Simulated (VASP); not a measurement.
SiC (wurtzite) is relaxed at rising pressure, each step from the one before. Symmetry mostly holds the structure type, and other phases were not tried. The mesh follows the cell, and a change of mesh leaves a small step in the series.

Here is the system:

```
CSi
1.0
    1.53853    -2.66481     0.00000
    1.53853     2.66481     0.00000
    0.00000     0.00000     5.05198
Si C
2 2
Direct
  0.66667   0.33333   0.49964
  0.33333   0.66667   0.99964
  0.66667   0.33333   0.87536
  0.33333   0.66667   0.37536
```

Level of theory: PBEsol GGA, VASP's PBE PAW potentials (set 64) (plane waves; VASP). Run with 620 eV cut-off, 8×8×5 Γ-centred mesh, Gaussian smearing of 0.050 eV, potentials Si C.

```tsv
P (GPa)	V (Å³/atom)	H − H(0) (eV/atom)	space group	k-mesh
0	10.36	0.000	P6_3mc	8×8×5
5	10.13	0.320	P6_3mc	8×8×5
10	9.93	0.633	P6_3mc	8×8×5
20	9.58	1.242	P6_3mc	8×8×5
30	___	___	P6_3mc	9×9×5
45	___	___	P6_3mc	9×9×5
```

Q: Fill in the missing entries.

A: 
- 30, V (Å³/atom): 9.28
- 30, H − H(0) (eV/atom): 1.830
- 45, V (Å³/atom): 8.89
- 45, H − H(0) (eV/atom): 2.681

Pressures at which the relaxation failed are left out.

The compound is SiC in the wurtzite structure, the rare 2H polytype.
